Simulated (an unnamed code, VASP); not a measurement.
# H107C58N29O10: VASP beside the unnamed code

One calculation is typed for both programs; each brings its own data sets. How far apart do they land? The cell is taken from a series of runs on this material, whose earlier steps may have relaxed, scaled, displaced or heated it; both programs get it as it stands.

Calculated with the unnamed code; plane waves, with VASP 6.6.1 beside it; PBEsol.

## (1) The structure

The cell holds 204 atoms: 58 C, 29 N, 107 H and 10 O. Its edges and angles: a = 13.881 Å, b = 13.881 Å, c = 13.881 Å, α = 90.0°, β = 90.0°, γ = 90.0°.

## (2) VASP: single point, PBEsol

A single point takes one fixed geometry, so differences don't come from the geometry; what else differs is listed under the comparison.

Lines of VASP's logs that name or quote its potential files are left out.

INCAR

```
SYSTEM = H107C58N29O10
PREC = Accurate
ENCUT = 600
EDIFF = 1E-06
NELM = 120
ISMEAR = 0
SIGMA = 0.01
LREAL = Auto
ALGO = Normal
GGA = PS
NBANDS = 414
LORBIT = 11
LWAVE = .FALSE.
LCHARG = .FALSE.
ISIF = 2
LASPH = .TRUE.
GGA_COMPAT = .FALSE.
EFERMI = MIDGAP
```

POSCAR

```
H107C58N29O10
1.0
   13.8809500000      0.0000000000      0.0000000000
    0.0000000000     13.8809500000      0.0000000000
    0.0000000000      0.0000000000     13.8809500000
C N H O
58 29 107 10
Direct
    0.4159500000      0.4050200000      0.7561300000
    0.4169900000      0.3020700000      0.7709200000
    0.3789200000      0.6920500000      0.5187200000
    0.3823200000      0.6390700000      0.4252600000
    0.9816100000      0.2656000000      0.4248000000
    0.9005000000      0.2145000000      0.3855600000
    0.1013700000      0.7297800000      0.6412400000
    0.0956200000      0.7016400000      0.7413700000
    0.7562400000      0.9743200000      0.9995600000
    0.7524300000      0.0297200000      0.9114300000
    0.6137100000      0.2814300000      0.3031600000
    0.6386500000      0.2176500000      0.2265100000
    0.9509900000      0.5503500000      0.0892300000
    0.0120200000      0.4700900000      0.0839000000
    0.9843900000      0.1876100000      0.7755100000
    0.9799200000      0.1586400000      0.6747400000
    0.2820000000      0.2566400000      0.0052900000
    0.2222600000      0.3018900000      0.9316800000
    0.0672500000      0.4256000000      0.6088100000
    0.9988200000      0.4643200000      0.6794200000
    0.7184400000      0.5187300000      0.6164400000
    0.6488000000      0.4570700000      0.5635000000
    0.5178600000      0.9796600000      0.7376600000
    0.5038000000      0.9474200000      0.8404100000
    0.6288700000      0.3267400000      0.9648000000
    0.5586200000      0.3538200000      0.0358100000
    0.7854300000      0.6713700000      0.8472800000
    0.8398000000      0.7633000000      0.8492500000
    0.3760600000      0.2897600000      0.4362300000
    0.3213200000      0.3694900000      0.4799700000
[... 168 atom lines left out ...]
    0.5303600000      0.6734000000      0.7715100000
    0.5475000000      0.5683500000      0.9229900000
    0.0231800000      0.9857100000      0.8109600000
    0.3385600000      0.4147600000      0.2225000000
    0.8933800000      0.4859700000      0.4208800000
    0.1431300000      0.3310400000      0.2610100000
```

KPOINTS

```
Automatic mesh
0
Gamma
1 1 1
0 0 0
```

Potentials, in the order of the species: C, N, H and O (PBE family, release 64).

Command:

```console
$ export OMP_NUM_THREADS=3
$ mpirun -np 1 vasp_gam
```

Numbers of over 12 decimals in the logs are rounded to 6 here.

What it wrote:

```text
[banner, memory and clock lines left out]
running    1 mpi-ranks, on    1 nodes
[...]
Offloading initialized ...    1 GPUs detected
[...]
|                                                                             |
|               ----> ADVICE to this user running VASP <----                  |
|                                                                             |
|     You enforced a specific xc type in the INCAR file but a different       |
|     [... a line on the potential file left out ...]
|     I HOPE YOU KNOW WHAT YOU ARE DOING!                                     |
|                                                                             |

 LDA part: xc-table for (Slater+PW92), standard interpolation
 POSCAR, INCAR and KPOINTS ok, starting setup
[...]
entering main loop
       N       E                     dE             d eps       ncg     rms          rms(c)
DAV:   1     0.419147890524E+04    0.41915E+04   -0.28938E+05   844   0.132E+03
DAV:   2    -0.773831134723E+03   -0.49653E+04   -0.47340E+04  1058   0.291E+02
DAV:   3    -0.133474889463E+04   -0.56092E+03   -0.55564E+03  1048   0.999E+01
DAV:   4    -0.134929017143E+04   -0.14541E+02   -0.14470E+02  1016   0.185E+01
[...]
DAV:  17    -0.122984980848E+04    0.21598E-04   -0.11848E-04  1056   0.266E-02    0.120E-02
DAV:  18    -0.122984981606E+04   -0.75881E-05   -0.62424E-05  1048   0.152E-02    0.865E-03
DAV:  19    -0.122984981632E+04   -0.25672E-06   -0.90590E-06   968   0.821E-03
   1 F= -.12298498E+04 E0= -.12298498E+04  d E =0.000000E+00
```

Hardware: 1 × NVIDIA H100 80GB HBM3 (shared with other runs) with 1 MPI rank × 3 threads of AMD EPYC 7R13 (Zen 3), shared host.

From OUTCAR (step 2):

```text
  FREE ENERGIE OF THE ION-ELECTRON SYSTEM (eV)
  ---------------------------------------------------
  free  energy   TOTEN  =     -1229.8498163212 eV

  energy  without entropy=    -1229.8498163212  energy(sigma->0) =    -1229.84981632
```

The run ends at a pressure of -0.34 GPa, with forces up to 4.9 eV/Å.

(Part 1 of 2 ends here.)

[Lines on the potential files, build, host, timing and source positions are cut from VASP's logs without a mark.]

[Logs are printed without paths, hosts, clocks, repeated set-up lines and the standing remarks that a program may print on its own settings, such as how far it seeks lower states.]

[Hosts, paths, dates, database ids (printed as entryN), source tags and the programs' standing remarks are cut or masked in the printed files.]

[VASP runs that did not converge can be left out without a line of their own.]
